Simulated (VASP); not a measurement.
# SrAs12Os4 (Im-3) in VASP: single point with PBE

Aim: the single point of SrAs12Os4 with PBE.

Program: VASP 6.6.1. These are calculated values, not measurements. Logs are shortened: lines on timing, memory, paths and dates and some standing lists are left out, and cuts for length are marked.

## (1) The structure

The structure is cubic, space group Im-3 (No. 204). The conventional cell has a = 8.561 Å, b = 8.561 Å, c = 8.561 Å, α = 90.00°, β = 90.00°, γ = 90.00°. Sr (site symmetry m-3) is surrounded by 12 As at 3.25 Å and 8 Os at 3.71 Å. As (site symmetry m) is surrounded by 2 Os at 2.46 Å and 2 As at 2.56 to 2.58 Å. Around Os (site symmetry -3) lie 6 As at 2.46 Å.

The cell was built by a generator and needn't be a form met in nature.

## (2) Single point, PBE

File INCAR:

```
SYSTEM = SrAs12Os4
ALGO     = Fast           ! electronic algorithm
EDIFF    = 1E-6           ! SCF threshold, eV
ENCUT    = 520            ! plane-wave cutoff, eV
GGA      = PE             ! functional
ISIF     = 2              ! what is computed and relaxed
ISMEAR   = 0              ! smearing method
LASPH    = .TRUE.         ! aspherical terms in the spheres
LCHARG   = .FALSE.        ! write CHGCAR
LREAL    = Auto         
LWAVE    = .FALSE.        ! write WAVECAR
NBANDS   = 65             ! bands
NELM     = 100            ! most SCF steps
PREC     = Accurate       ! precision mode
SIGMA    = 0.1            ! smearing width, eV
```

File KPOINTS:

```
k-points
0
G
  4 4 4
  0 0 0
```

File POSCAR:

```
SrAs12Os4
1.0
   -4.2805000000      4.2805000000      4.2805000000
    4.2805000000     -4.2805000000      4.2805000000
    4.2805000000      4.2805000000     -4.2805000000
Sr As Os
1 12 4
Direct
    0.0000000000      0.0000000000      0.0000000000
    0.3490645900      0.1994167500      0.8503521600
    0.6509354100      0.8005832500      0.1496478400
    0.6509354100      0.5012875700      0.8503521600
    0.3490645900      0.4987124300      0.1496478400
    0.1994167500      0.8503521600      0.3490645900
    0.8005832500      0.1496478400      0.6509354100
    0.5012875700      0.8503521600      0.6509354100
    0.4987124300      0.1496478400      0.3490645900
    0.8503521600      0.3490645900      0.1994167500
    0.1496478400      0.6509354100      0.8005832500
    0.8503521600      0.6509354100      0.5012875700
    0.1496478400      0.3490645900      0.4987124300
    0.0000000000      0.0000000000      0.5000000000
    0.5000000000      0.0000000000      0.0000000000
    0.0000000000      0.5000000000      0.0000000000
    0.5000000000      0.5000000000      0.5000000000
```

Potentials or basis: VASP PAW PBE potentials, release 64 (Sr_sv, As, Os).

Run with:

```
> cat potpaw_PBE.64/Sr_sv/POTCAR potpaw_PBE.64/As/POTCAR potpaw_PBE.64/Os/POTCAR > POTCAR
> mpirun -np 1 vasp_std > vasp.out
```

OUTCAR:

```text
SYSTEM = SrAs12Os4
   EDIFF = 1E-6
   ENCUT = 520
   GGA = PE
   ISIF = 2
   ISMEAR = 0
   LASPH = .TRUE.
   LREAL = Auto
   NELM = 100
   PREC = Accurate

 ion  position               nearest neighbor table
   1  0.000  0.000  0.000-   2 3.25   3 3.25   4 3.25   5 3.25   6 3.25   7 3.25   8 3.25   9 3.25
                            10 3.25  11 3.25  12 3.25  13 3.25  14 3.71  15 3.71  16 3.71  17 3.71
   2  0.349  0.199  0.850-  14 2.46  15 2.46   5 2.56   4 2.58   1 3.25
   3  0.651  0.801  0.150-  14 2.46  15 2.46   4 2.56   5 2.58   1 3.25
   4  0.651  0.501  0.850-  16 2.46  17 2.46   3 2.56   2 2.58   1 3.25
   5  0.349  0.499  0.150-  16 2.46  17 2.46   2 2.56   3 2.58   1 3.25
   6  0.199  0.850  0.349-  14 2.46  16 2.46   9 2.56   8 2.58   1 3.25
   7  0.801  0.150  0.651-  14 2.46  16 2.46   8 2.56   9 2.58   1 3.25
   8  0.501  0.850  0.651-  15 2.46  17 2.46   7 2.56   6 2.58   1 3.25
   9  0.499  0.150  0.349-  15 2.46  17 2.46   6 2.56   7 2.58   1 3.25
  10  0.850  0.349  0.199-  16 2.46  15 2.46  13 2.56  12 2.58   1 3.25
  11  0.150  0.651  0.801-  16 2.46  15 2.46  12 2.56  13 2.58   1 3.25
  12  0.850  0.651  0.501-  14 2.46  17 2.46  11 2.56  10 2.58   1 3.25
  13  0.150  0.349  0.499-  14 2.46  17 2.46  10 2.56  11 2.58   1 3.25
  14  0.000  0.000  0.500-   2 2.46   3 2.46   6 2.46   7 2.46  12 2.46  13 2.46   1 3.71   1 3.71

  15  0.500  0.000  0.000-   2 2.46   3 2.46   8 2.46   9 2.46  10 2.46  11 2.46   1 3.71   1 3.71

  16  0.000  0.500  0.000-   4 2.46   5 2.46   6 2.46   7 2.46  10 2.46  11 2.46   1 3.71   1 3.71

  17  0.500  0.500  0.500-   4 2.46   5 2.46   8 2.46   9 2.46  12 2.46  13 2.46   1 3.71   1 3.71

  LATTYP: Found a body centered cubic cell.
 ALAT       =     8.5610000000

  Lattice vectors:

 A1 = (  -4.2805000000,   4.2805000000,   4.2805000000)
 A2 = (   4.2805000000,  -4.2805000000,   4.2805000000)
 A3 = (   4.2805000000,   4.2805000000,  -4.2805000000)

Analysis of symmetry for initial positions (statically):
=====================================================================
 Subroutine PRICEL returns:
 Original cell was already a primitive cell.

 Routine SETGRP: Setting up the symmetry group for a
 body centered cubic supercell.

 Subroutine GETGRP returns: Found 24 space group operations
 (whereof 24 operations were pure point group operations)
 out of a pool of 48 trial point group operations.

The static configuration has the point symmetry T_h .

Analysis of symmetry for dynamics (positions and initial velocities):
=====================================================================
[... 132 lines left out ...]
   TEBEG  =    0.0;   TEEND  =   0.0 temperature during run
   PSTRESS=    0.0 pullay stress
   NELECT =     102.0000    total number of electrons
   NUPDOWN=      -1.0000    fix difference up-down
   EMIN   =  10.00;   EMAX   =-10.00  energy-range for DOS
   EFERMI =   0.00;   METHOD = LEGACY
   ISMEAR =     0;   SIGMA  =   0.10  broadening in eV -4-tet -1-fermi 0-gaus
   EFERMI_NEDOS =   21; number of points for ismear=-14 and -15
   IALGO  =     68    algorithm
   IMIX   =      4    mixing-type and parameters
     AMIX     =   0.40;   BMIX     =  1.00
     AMIX_MAG =   1.60;   BMIX_MAG =  1.00
  volume/ion in A,a.u.               =      18.45       124.53
  Fermi-wavevector in a.u.,A,eV,Ry     =   1.125711  2.127286 17.241658  1.267226
  Thomas-Fermi vector in A             =   2.262390
   LORBIT       =      0    0 simple, 1 ext, 2 COOP (PROOUT), +10 PAW based schemes
   GGA     = PE    functional components
   LHFCALC =     F    Hartree Fock is set to
   AEXX    =    0.0000 exact exchange contribution
   IVDW    =     0    specifies the selected vdW correction
   LEPSILON=     F    determine dielectric tensor
   LRPA    =     F    only Hartree local field effects (RPA)
 non-spin polarized calculation
 RMM-DIIS sequential band-by-band and
 Gauss-broadening in eV      SIGMA  =   0.10
  energy-cutoff  :      520.00
  volume of cell :      313.72
 maximum number of plane-waves:      8488
   NGX = 27   NGY = 27   NGZ = 27

 number of electron     102.0000010 magnetization

 Free energy of the ion-electron system (eV)
  ---------------------------------------------------
  ext. energy  EPLUGINS =         0.00000000
  ---------------------------------------------------
  free energy    TOTEN  =      -107.43633809 eV

  energy without entropy =     -107.36326218  energy(sigma->0) =     -107.39980013

 E-fermi :   5.8374     XC(G=0): -11.0738

 val. band max:        5.8073769551   @ k =  -0.2500   0.2500   0.2500
 cond. band min:       5.8551081248   @ k =   0.2500   0.2500   0.0000
 fundamental gap:      0.0477311697
 Fermi energy:         5.8374346992

 k-point     1 :       0.0000    0.0000    0.0000
  band No.  band energies     occupation
      1     -29.0702      2.00000
      2     -11.1987      2.00000
      3     -11.1987      2.00000
      4     -11.1987      2.00000
      5      -8.0219      2.00000
      6      -6.2416      2.00000
[... 517 lines left out ...]
     62       9.9160      0.00000
     63       9.9170      0.00000
 [bands above 63 left out]

------------------------ aborting loop because EDIFF is reached ----------------------------------------

  FORCE on cell =-STRESS in cart. coord.  units (eV):
  Direction    XX          YY          ZZ          XY          YZ          ZX
  --------------------------------------------------------------------------------------
  -------------------------------------------------------------------------------------
  Total        9.3723219      9.3723219      9.3723219      0.0000000      0.0000000      0.0000000
  in kB       47.8645834     47.8645834     47.8645834      0.0000000      0.0000000      0.0000000
  external PRESSURE =      47.8645834 kB  Pullay stress =       0.0000000 kB

 VOLUME and BASIS-vectors are now :
 -----------------------------------------------------------------------------
  energy-cutoff  :      520.00
  volume of cell :      313.72
      direct lattice vectors                 reciprocal lattice vectors
    -4.280500000  4.280500000  4.280500000     0.000000000  0.116808784  0.116808784
     4.280500000 -4.280500000  4.280500000     0.116808784  0.000000000  0.116808784
     4.280500000  4.280500000 -4.280500000     0.116808784  0.116808784  0.000000000

 POSITION                                       TOTAL-FORCE (eV/Angst)
 -----------------------------------------------------------------------------------
      0.00000      0.00000      0.00000         0.000000     -0.000000      0.000000
      2.99936      4.28050     -1.29216         0.024272     -0.000000      0.186333
      1.28114      0.00000      5.57266        -0.024272      0.000000     -0.186333
      2.99936      4.28050      1.29216         0.024272     -0.000000     -0.186333
      1.28114     -0.00000      2.98834        -0.024272     -0.000000      0.186333
      4.28050     -1.29216      2.99936        -0.000000      0.186333      0.024272
[... 9 lines left out ...]
      2.14025     -2.14025      2.14025         0.000000     -0.000000      0.000000
      2.14025      2.14025      2.14025         0.000000     -0.000000      0.000000
 -----------------------------------------------------------------------------------
    total drift:                               -0.000000      0.000000     -0.000000

  FREE ENERGIE OF THE ION-ELECTRON SYSTEM (eV)
  ---------------------------------------------------
  free  energy   TOTEN  =      -107.4363380903 eV

  energy  without entropy=     -107.3632621761  energy(sigma->0) =     -107.39980013
```

Run time: 5.8 min. Hardware: 1 thread of Intel Xeon Platinum 8488C (Sapphire Rapids), shared host; peak memory 0.47 GiB.

Results:

- Free energy: -107.4363 eV
- Pressure: 4.8 GPa
- Largest force: 0.188 eV/Å
- Band gap on the k mesh: none (metal or under the smearing width)

Forces in eV/Å, atoms in the order of the input:
```
Sr   0.000  0.000  0.000
As   0.024  0.000  0.186
As  -0.024  0.000 -0.186
As   0.024  0.000 -0.186
As  -0.024  0.000  0.186
As   0.000  0.186  0.024
As   0.000 -0.186 -0.024
As   0.000 -0.186  0.024
As   0.000  0.186 -0.024
As   0.186  0.024  0.000
As  -0.186 -0.024  0.000
As  -0.186  0.024  0.000
As   0.186 -0.024  0.000
Os   0.000  0.000  0.000
Os   0.000  0.000  0.000
Os   0.000  0.000  0.000
Os   0.000  0.000  0.000
```

Spin-orbit coupling is left out, which matters for the levels of Os.
